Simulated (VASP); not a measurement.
VASP input:

POSCAR:
```
MoIr
1
    4.4458900000     0.0000000000     0.0000000000
    0.0000000000     2.7609300000     0.0000000000
    0.0000000000     0.0000000000     4.8210200000
Mo Ir
2 2
Direct
  0.2500000000   0.0000000000   0.8290900000
  0.7500000000   0.0000000000   0.1709100000
  0.2500000000   0.5000000000   0.3241400000
  0.7500000000   0.5000000000   0.6758600000
```

### KPOINTS
```
Automatic mesh
0
Gamma
5 8 5
0 0 0
```

### INCAR
```
SYSTEM = MoIr
PREC = Accurate
ENCUT = 400
EDIFF = 1E-6
NELM = 100
ALGO = Normal
LREAL = .FALSE.
LASPH = .TRUE.
ISMEAR = 1
SIGMA = 0.1
LMAXMIX = 6
LWAVE = .FALSE.
LCHARG = .FALSE.
ISIF = 2
METAGGA = R2SCAN
LEPSILON = .TRUE.
```

POTCAR, in this order: Mo_sv Ir (PBE.64 set). Program: vasp_std.

Output of the run:

File standard output:
```
 POSCAR found type information on POSCAR MoIr
 POSCAR found :  2 types and       4 ions
 Reading from existing POTCAR
 Reading from existing POTCAR

 -----------------------------------------------------------------------------
|                                                                             |
|               ----> ADVICE to this user running VASP <----                  |
|                                                                             |
|     You enforced a specific xc type in the INCAR file but a different       |
|     type was found in the POTCAR file.                                      |
|     I HOPE YOU KNOW WHAT YOU ARE DOING!                                     |
|                                                                             |
 -----------------------------------------------------------------------------

 LDA part: xc-table for (None), standard interpolation
 POSCAR, INCAR and KPOINTS ok, starting setup
 WAVECAR not read
 entering main loop
       N       E                     dE             d eps       ncg     rms          rms(c)
DAV:   1     0.365984747461E+03    0.36598E+03   -0.23302E+04  2502   0.149E+03
DAV:   2    -0.146098204884E+03   -0.51208E+03   -0.50091E+03  2460   0.526E+02
DAV:   3    -0.175151058000E+03   -0.29053E+02   -0.27403E+02  3356   0.112E+02
DAV:   4    -0.176011678392E+03   -0.86062E+00   -0.83847E+00  2892   0.195E+01
DAV:   5    -0.176043311821E+03   -0.31633E-01   -0.31278E-01  3325   0.343E+00    0.325E+01
DAV:   6    -0.158720863298E+03    0.17322E+02   -0.15366E+01  3131   0.365E+01    0.726E+00
DAV:   7    -0.158904904714E+03   -0.18404E+00   -0.90648E+00  3427   0.209E+01    0.623E+00
DAV:   8    -0.158307779308E+03    0.59713E+00   -0.28865E+00  3409   0.123E+01    0.172E+00
DAV:   9    -0.158315757928E+03   -0.79786E-02   -0.97959E-02  2817   0.231E+00    0.468E-01
DAV:  10    -0.158316389152E+03   -0.63122E-03   -0.84653E-03  3668   0.590E-01    0.186E-01
DAV:  11    -0.158316575526E+03   -0.18637E-03   -0.10522E-03  3154   0.307E-01    0.350E-02
DAV:  12    -0.158316572217E+03    0.33082E-05   -0.55248E-05  3161   0.548E-02    0.169E-02
DAV:  13    -0.158316570421E+03    0.17968E-05   -0.29232E-05  3445   0.481E-02    0.790E-03
DAV:  14    -0.158316568461E+03    0.19600E-05   -0.63039E-06  2847   0.205E-02    0.244E-03
DAV:  15    -0.158316568250E+03    0.21041E-06   -0.36636E-07  1563   0.634E-03
   1 F= -.15831657E+03 E0= -.15831630E+03  d E =-.816267E-03

 -----------------------------------------------------------------------------
|                                                                             |
|     EEEEEEE  RRRRRR   RRRRRR   OOOOOOO  RRRRRR      ###     ###     ###     |
|     E        R     R  R     R  O     O  R     R     ###     ###     ###     |
|     E        R     R  R     R  O     O  R     R     ###     ###     ###     |
|     EEEEE    RRRRRR   RRRRRR   O     O  RRRRRR       #       #       #      |
|     E        R   R    R   R    O     O  R   R                               |
|     E        R    R   R    R   O     O  R    R      ###     ###     ###     |
|     EEEEEEE  R     R  R     R  OOOOOOO  R     R     ###     ###     ###     |
|                                                                             |
|     You have switched on METAGGA and linear-response routines. This         |
|     combination is currently not supported. If you have selected            |
|     LEPSILON=.TRUE., you can try using LCALCEPS=.TRUE. instead. In all      |
|     other cases, VASP will stop. SOOO sorry...                              |
|                                                                             |
|       ---->  I REFUSE TO CONTINUE WITH THIS SICK JOB ... BYE!!! <----       |
|                                                                             |
 -----------------------------------------------------------------------------
```

**Question.** Read input and log: which fault does this run have?
A) a line-mode KPOINTS file was used for a self-consistent run
B) LEPSILON was set with a meta-GGA
C) fractional coordinates stand under the word Cartesian
D) LDAUL, LDAUU and LDAUJ hold more entries than there are species

**Answer.** B, LEPSILON was set with a meta-GGA. VASP stops with an error: You have switched on METAGGA and linear-response routines. This combination is currently not supported. If you have selected LEPSILON=.TRUE., you can try using LCALCEPS=.TRUE. instead. In all other cases, VASP will stop. SOOO sorry... ----> I REFUSE TO CONTINUE WITH THIS SICK JOB ... BYE!!! <----

To mend it, use a GGA with LEPSILON, or finite fields (LCALCEPS) with the meta-GGA. The plain static run on this cell (PBE GGA, plane waves, VASP's PBE PAW potentials (set 64)) converges, and its OSZICAR ends with
```
   1 F= -.40945315E+02 E0= -.40945268E+02  d E =-.139771E-03
```

The structure comes from a computed database's MoIr entry (Pmma); how it stands against other phases isn't given here. The cell was not relaxed at this level.
